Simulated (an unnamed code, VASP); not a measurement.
# TiO2: VASP beside the unnamed code, part 3 of 3

One calculation is typed for both programs; each brings its own data sets. How far apart do they land? The cell is taken from a series of runs on this material, whose earlier steps may have relaxed, scaled, displaced or heated it; both programs get it as it stands.

VASP 6.6.1 and the unnamed code.

So far: The starting structure; the unnamed code: zone-centre phonons, PBE, pair 1; VASP: zone-centre phonons, PBE, pair 1; Differences.

## Step 5: unnamed code: zone-centre phonons, PBE, pair 2

Level of this step: the unnamed code beside VASP: Kohn-Sham DFT, plane waves, PBE (unnamed code).

Second derivatives magnify differences that forces hide, and they need a tight electronic threshold.

The cell is taken from a series of runs on this material, whose earlier steps may have relaxed, scaled, displaced or heated it; both programs get it as it stands.

input.yaml reads:

```yaml
crystal:
  lattice:
    - [2.9104668653, 0.0, 0.0]
    - [-1.4552334326, 2.495582418, 0.0]
    - [0.0, 0.0, 28.7]
  atoms:
    - { symbol: Ti, position: [0.3334066448, 0.6668132895, 0.3484320557] }
    - { symbol: O, position: [0.6666300109, 0.3332600219, 0.3876167853] }
    - { symbol: O, position: [0.6666300109, 0.3332600219, 0.3092473261] }
  periodic: [true, true, false]
kpoints:
  mp_grid: { grid: [12, 12, 1] }
hamiltonian:
  xc: pbe
  pseudopotentials: { kind: paw, paw: { folder: soft_1 } }
scf:
  occupations: { method: fixed }
output:
  eigenvalues: true
phonons:
  method: dfpt
```

Command:

```console
> dft run input.yaml --threads 4 --pin off --max-ram 16384MiB --backend cpu --events-out ev --progress --plain --runs-dir out
```

Numbers of over 12 decimals in the logs are rounded to 6 here.

The log of the run:

```text
[...]
Crystal: 3 atoms, lattice volume = 208.457 Å³
Basis set: ecut = 420 eV, 4067 PW (Γ), exchange–correlation on 40×40×384 points (8 copies of the dense FFT grid, shifted against one another)
Bands: 16, of which v1, the nominal top of the filled ones, is band 12 counted from 1 (11 counted from 0)
Symmetry: 4 space group operations
[...]
k-point 2: bands = [... 8 lower, -11.1509, -10.6249, -10.4772, -8.5340, -6.1391, -4.4528, -4.4467, -4.0805]
  k-point 42: bands = [... 8 lower, -11.5145, -10.7669, -10.4732, -8.7182, -7.3098, -5.0869, -3.9620, -3.9042]
[...]
ASR residual: 1.139e-4 → 0.000e0 eV/Å²; symmetrization residual: 4.356e-6 eV/Å²
[...]
ASR residual per site (eV/Å²): 7.48e-6 1.14e-4 3.54e-5
  Γ frequencies (cm⁻¹): -311.27 -308.65 0.00 0.00 0.00 396.02 398.49 594.39 716.61
[...]
[key lines of the parts left out:]
SCF converged after 17 iterations
Free energy (F): -3636.964301 eV
Fermi energy:    -8.498628 eV
```

It took 77 s on 4 threads of Arm Neoverse N1, shared host; peak memory 0.85 GiB.

## Step 6: VASP: zone-centre phonons, PBE, pair 2

The same cell, functional and mesh now go to VASP, with its own data sets.

INCAR reads:

```
SYSTEM = TiO2
PREC = Accurate
ENCUT = 600
EDIFF = 1E-08
NELM = 120
ISMEAR = 0
SIGMA = 0.01
LREAL = .FALSE.
ALGO = Normal
GGA = PE
NBANDS = 18
LASPH = .TRUE.
LORBIT = 11
LWAVE = .FALSE.
LCHARG = .FALSE.
ISIF = 2
IBRION = 8
GGA_COMPAT = .FALSE.
EFERMI = MIDGAP
NELMDL = -8
KPAR = 2
```

POSCAR reads:

```
TiO2
1.0
    2.9104668653      0.0000000000      0.0000000000
   -1.4552334326      2.4955824180      0.0000000000
    0.0000000000      0.0000000000     28.7000000000
Ti O
1 2
Direct
    0.3334066448      0.6668132895      0.3484320557
    0.6666300110      0.3332600219      0.3876167853
    0.6666300110      0.3332600219      0.3092473261
```

KPOINTS reads:

```
Automatic mesh
0
Gamma
12 12 1
0 0 0
```

PAW data sets: Ti_sv and O (PBE family, release 64).

Command:

```console
> mpirun -np 2 vasp_std
```

The log of the run:

```text
[... set-up lines as in an earlier step ...]
 entering main loop
       N       E                     dE             d eps       ncg     rms          rms(c)
DAV:   1     0.241241161826E+03    0.24124E+03   -0.12424E+04  1892   0.119E+03
DAV:   2     0.465788748246E+01   -0.23658E+03   -0.22827E+03  2162   0.304E+02
DAV:   3    -0.319388085677E+02   -0.36597E+02   -0.36442E+02  2376   0.124E+02
DAV:   4    -0.333497780101E+02   -0.14110E+01   -0.14087E+01  2224   0.233E+01
[...]
DAV:  29    -0.251409229215E+02   -0.59736E-07   -0.42107E-09  1134   0.547E-04    0.320E-05
DAV:  30    -0.251409229458E+02   -0.24322E-07   -0.24409E-10   994   0.195E-04    0.344E-05
DAV:  31    -0.251409229521E+02   -0.63073E-08    0.11951E-10   960   0.887E-05
   1 F= -.25140923E+02 E0= -.25140923E+02  d E =0.000000E+00
 Linear response reoptimize wavefunctions to high precision
DAV:   1    -0.251409229566E+02   -0.44815E-08    0.13858E-10  1022   0.697E-05
DAV:   2    -0.251409229566E+02    0.72760E-11    0.19881E-10   994   0.283E-05
 Linear response DOF=           6
 Linear response progress:
[...]
RMM:  14    -0.357716683711E+00   -0.80838E-07   -0.31145E-07  4042   0.429E-04    0.104E-05
RMM:  15    -0.357716642846E+00    0.40865E-07    0.10822E-07  4034   0.246E-04    0.494E-06
RMM:  16    -0.357716649599E+00   -0.67534E-08   -0.51365E-08  4044   0.142E-04    0.227E-06
 first order change of Fermi-energy   0.27985E+00
 force on displaced ion       2 direction 2 :  -0.000  -0.051  -0.228
 Linear response progress:
  Degree of freedom:   6/  6
       N       E                     dE             d eps       ncg     rms          rms(c)
RMM:   1    -0.424232608878E+00   -0.42423E+00    0.12302E-01  3352   0.382E+00
RMM:   2    -0.407009560990E+00    0.17223E-01   -0.15512E-02  2998   0.913E-01    0.278E-01
RMM:   3    -0.407962498076E+00   -0.95294E-03   -0.22331E-03  3041   0.298E-01    0.162E-01
RMM:   4    -0.408725712426E+00   -0.76321E-03   -0.15065E-03  2907   0.271E-01    0.143E-01
[...]
RMM:  23    -0.408877394582E+00    0.52991E-08    0.13504E-07  3744   0.403E-05    0.964E-06
RMM:  24    -0.408877368689E+00    0.25893E-07    0.45393E-08  3608   0.254E-05    0.246E-06
RMM:  25    -0.408877363460E+00    0.52295E-08    0.66003E-08  3732   0.152E-05    0.114E-06
 first order change of Fermi-energy  -0.21007E+01
 force on displaced ion       2 direction 3 :  -0.000  -0.157 -21.302
 Linear response finished
```

Parts of OUTCAR (step 6):

```text
  Total       -0.6191165     -0.1986688      0.0712624     -0.0000000      0.0000000      0.0000000
  in kB       -4.7584608     -1.5269465      0.5477147     -0.0000000      0.0000000      0.0000000
  external PRESSURE =      -1.9125642 kB  Pullay stress =       0.0000000 kB

 POSITION                                       TOTAL-FORCE (eV/Angst)
 -----------------------------------------------------------------------------------
      0.00000      1.66409     10.00000        -0.000000     -0.004338      0.000000
      1.45523      0.83168     11.12460         0.000000      0.002169      0.067800
      1.45523      0.83168      8.87540         0.000000      0.002169     -0.067800
 -----------------------------------------------------------------------------------
    total drift:                               -0.000000     -0.000040      0.000042

[... 2 further parts left out ...]
```

## Step 7: Comparison

Both answers:

| quantity | unnamed code | VASP | difference |
| --- | --- | --- | --- |
| optical mode 1 (imaginary, printed as negative) (cm⁻¹) | -311.3 | -310.0 | -1.2 |
| optical mode 2 (imaginary, printed as negative) (cm⁻¹) | -308.6 | -307.4 | -1.3 |
| optical mode 3 (cm⁻¹) | 396.0 | 401.3 | -1.30 % |
| optical mode 4 (cm⁻¹) | 398.5 | 403.9 | -1.33 % |
| optical mode 5 (cm⁻¹) | 594.4 | 592.2 | +0.37 % |
| optical mode 6 (cm⁻¹) | 716.6 | 716.9 | -0.04 % |

Modes are paired by rising frequency, not by their patterns, so a pair may set unlike modes beside each other; they are those without the splitting of longitudinal modes. Where the cell holds vacuum, a pressure given here is an average over it and none of the material.

## Step 8: VASP: zone-centre phonons, PBE, pair 3

Second derivatives magnify differences that forces hide, and they need a tight electronic threshold.

INCAR is that of step 6.

POSCAR reads:

```
TiO2
1.0
    2.8816503617      0.0000000000      0.0000000000
   -1.4408251808      2.5205382422      0.0000000000
    0.0000000000      0.0000000000     28.7000000000
Ti O
1 2
Direct
    0.3332228789      0.6664457577      0.3484320557
    0.6667218940      0.3334437878      0.3876168827
    0.6667218940      0.3334437878      0.3092472287
```

KPOINTS is that of step 6.

Command:

```console
> mpirun -np 2 vasp_std
```

The log of the run:

```text
[... set-up lines as in an earlier step ...]
 entering main loop
       N       E                     dE             d eps       ncg     rms          rms(c)
DAV:   1     0.238887761235E+03    0.23889E+03   -0.12489E+04  1892   0.119E+03
DAV:   2     0.401804727752E+01   -0.23487E+03   -0.22713E+03  2156   0.303E+02
DAV:   3    -0.319419453426E+02   -0.35960E+02   -0.35812E+02  2366   0.123E+02
DAV:   4    -0.333579537024E+02   -0.14160E+01   -0.14139E+01  2226   0.236E+01
[...]
DAV:  29    -0.251409190020E+02   -0.38654E-07   -0.13512E-09  1030   0.290E-04    0.109E-04
DAV:  30    -0.251409190396E+02   -0.37563E-07   -0.15024E-09  1006   0.387E-04    0.297E-05
DAV:  31    -0.251409190457E+02   -0.61245E-08   -0.23765E-11  1006   0.122E-04
   1 F= -.25140919E+02 E0= -.25140919E+02  d E =0.000000E+00
 Linear response reoptimize wavefunctions to high precision
DAV:   1    -0.251409190490E+02   -0.32674E-08    0.14652E-10  1058   0.668E-05
DAV:   2    -0.251409190490E+02   -0.36380E-11    0.20158E-10   990   0.295E-05
 Linear response DOF=           6
 Linear response progress:
[...]
RMM:  15    -0.357892157663E+00    0.83599E-07    0.11229E-07  3936   0.262E-04    0.474E-06
RMM:  16    -0.357892168279E+00   -0.10616E-07   -0.12446E-07  3915   0.153E-04    0.587E-06
RMM:  17    -0.357892162405E+00    0.58733E-08    0.63861E-08  3801   0.916E-05    0.321E-06
 first order change of Fermi-energy  -0.50619E+00
 force on displaced ion       2 direction 2 :  -0.000  -0.061   0.171
 Linear response progress:
  Degree of freedom:   6/  6
       N       E                     dE             d eps       ncg     rms          rms(c)
RMM:   1    -0.424312404859E+00   -0.42431E+00    0.12223E-01  3349   0.382E+00
RMM:   2    -0.407012963781E+00    0.17299E-01   -0.15532E-02  2997   0.913E-01    0.278E-01
RMM:   3    -0.407964323587E+00   -0.95136E-03   -0.22408E-03  3044   0.298E-01    0.162E-01
RMM:   4    -0.408726731326E+00   -0.76241E-03   -0.15101E-03  2905   0.271E-01    0.143E-01
[...]
RMM:  20    -0.408878089264E+00    0.18155E-06    0.57958E-07  3763   0.149E-04    0.638E-05
RMM:  21    -0.408878019874E+00    0.69390E-07    0.68581E-08  3464   0.104E-04    0.259E-05
RMM:  22    -0.408878018966E+00    0.90799E-09    0.10589E-08  3746   0.564E-05    0.238E-05
 first order change of Fermi-energy  -0.21365E+01
 force on displaced ion       2 direction 3 :   0.000   0.235 -21.304
 Linear response finished
```

Hardware: 2 MPI ranks of Intel Xeon 6975P-C (Granite Rapids), shared host.

OUTCAR, selected parts (step 8):

```text
  Total       -0.1928759     -0.6248387      0.0711656     -0.0000000      0.0000000      0.0000000
  in kB       -1.4824227     -4.8024407      0.5469709     -0.0000000      0.0000000      0.0000000
  external PRESSURE =      -1.9126308 kB  Pullay stress =       0.0000000 kB

 POSITION                                       TOTAL-FORCE (eV/Angst)
 -----------------------------------------------------------------------------------
      0.00000      1.67980     10.00000         0.000000      0.004443     -0.000000
      1.44083      0.84046     11.12460        -0.000000     -0.002221      0.067739
      1.44083      0.84046      8.87540        -0.000000     -0.002221     -0.067739
 -----------------------------------------------------------------------------------
    total drift:                               -0.000000      0.000056      0.000042

[... 1 part as in an earlier step ...]

[... 1 further part left out ...]
```

## Step 9: unnamed code: zone-centre phonons, PBE, pair 3

The same cell, functional and mesh now go to the unnamed code, which takes its cutoff from its data sets.

The cell is taken from a series of runs on this material, whose earlier steps may have relaxed, scaled, displaced or heated it; both programs get it as it stands.

input.yaml, the sections that differ from step 5:

```yaml
crystal:
  lattice:
    - [2.8816503617, 0.0, 0.0]
    - [-1.4408251808, 2.5205382422, 0.0]
    - [0.0, 0.0, 28.7]
  atoms:
    - { symbol: Ti, position: [0.3332228789, 0.6664457577, 0.3484320557] }
    - { symbol: O, position: [0.6667218939, 0.3334437878, 0.3876168827] }
    - { symbol: O, position: [0.6667218939, 0.3334437878, 0.3092472287] }
  periodic: [true, true, false]
# kpoints, hamiltonian, scf, output, phonons: as in step 5
```

Command:

```console
> dft run input.yaml --threads 4 --pin off --max-ram 16384MiB --backend cpu --events-out ev --progress --plain --runs-dir out
```

The log of the run:

```text
[...]
Crystal: 3 atoms, lattice volume = 208.457 Å³
Basis set: ecut = 420 eV, 4071 PW (Γ), exchange–correlation on 40×40×384 points (8 copies of the dense FFT grid, shifted against one another)
Bands: 16, of which v1, the nominal top of the filled ones, is band 12 counted from 1 (11 counted from 0)
Symmetry: 4 space group operations
[...]
k-point 2: bands = [... 8 lower, -11.0796, -10.6300, -10.4452, -8.5398, -6.1423, -4.4770, -4.4009, -4.1301]
  k-point 42: bands = [... 8 lower, -11.5198, -10.7512, -10.5243, -8.6965, -7.3253, -5.0296, -3.9744, -3.9232]
[...]
ASR residual: 2.194e-4 → 0.000e0 eV/Å²; symmetrization residual: 2.777e-6 eV/Å²
[...]
ASR residual per site (eV/Å²): 1.26e-4 1.62e-4 2.19e-4
  Γ frequencies (cm⁻¹): -311.16 -308.74 0.00 0.00 0.00 396.05 398.46 594.40 716.61
[...]
[key lines of the parts left out:]
SCF converged after 16 iterations
Free energy (F): -3636.964264 eV
Fermi energy:    -8.496973 eV
```

Wall time 68 s (4 threads of Arm Neoverse N1, shared host); peak memory 0.85 GiB.

## Step 10: Comparison

Both answers:

| quantity | unnamed code | VASP | difference |
| --- | --- | --- | --- |
| optical mode 1 (imaginary, printed as negative) (cm⁻¹) | -311.2 | -310.0 | -1.2 |
| optical mode 2 (imaginary, printed as negative) (cm⁻¹) | -308.7 | -307.5 | -1.3 |
| optical mode 3 (cm⁻¹) | 396.1 | 401.2 | -1.28 % |
| optical mode 4 (cm⁻¹) | 398.5 | 403.9 | -1.35 % |
| optical mode 5 (cm⁻¹) | 594.4 | 592.2 | +0.36 % |
| optical mode 6 (cm⁻¹) | 716.6 | 716.9 | -0.04 % |

Modes are paired by rising frequency, not by their patterns, so a pair may set unlike modes beside each other; they are those without the splitting of longitudinal modes. Where the cell holds vacuum, a pressure given here is an average over it and none of the material.

## Step 11: Results

```yaml
r_m_s_difference_of_the_optical_zone_centre_modes_each_program_s_sorted_by_frequency_zone_centre_phonons_pbe_pair_1: 3.2 cm⁻¹
difference_in_optical_mode_3_to_4_zone_centre_phonons_pbe_pair_1: -1.3 %
r_m_s_difference_of_the_optical_zone_centre_modes_each_program_s_sorted_by_frequency_zone_centre_phonons_pbe_pair_2: 3.3 cm⁻¹
difference_in_optical_mode_4_zone_centre_phonons_pbe_pair_2: -1.3 %
r_m_s_difference_of_the_optical_zone_centre_modes_each_program_s_sorted_by_frequency_zone_centre_phonons_pbe_pair_3: 3.3 cm⁻¹
difference_in_optical_mode_4_zone_centre_phonons_pbe_pair_3: -1.3 %
```

**Reading.** The r.m.s. difference of the optical zone-centre modes, each program's sorted by frequency is 3.2 cm⁻¹ (zone-centre phonons, PBE, pair 1). Among the rows given in per cent, the largest difference of the zone-centre phonons, PBE, pair 1 pair is in optical mode 3 to 4, -1.3 %. Among the rows given in per cent, the largest difference of the zone-centre phonons, PBE, pair 2 pair is in optical mode 4, -1.3 %. Among the rows given in per cent, the largest difference of the zone-centre phonons, PBE, pair 3 pair is in optical mode 4, -1.3 %. How closely two codes agree says nothing of how well the functional describes the real material.

[Lines on the potential files, build, host, timing and source positions are cut from VASP's logs without a mark.]

[Logs are printed without paths, hosts, clocks, repeated set-up lines and the standing remarks that a program may print on its own settings, such as how far it seeks lower states.]

[Hosts, paths, dates, database ids (printed as entryN), source tags and the programs' standing remarks are cut or masked in the printed files.]

[VASP runs that did not converge can be left out without a line of their own.]
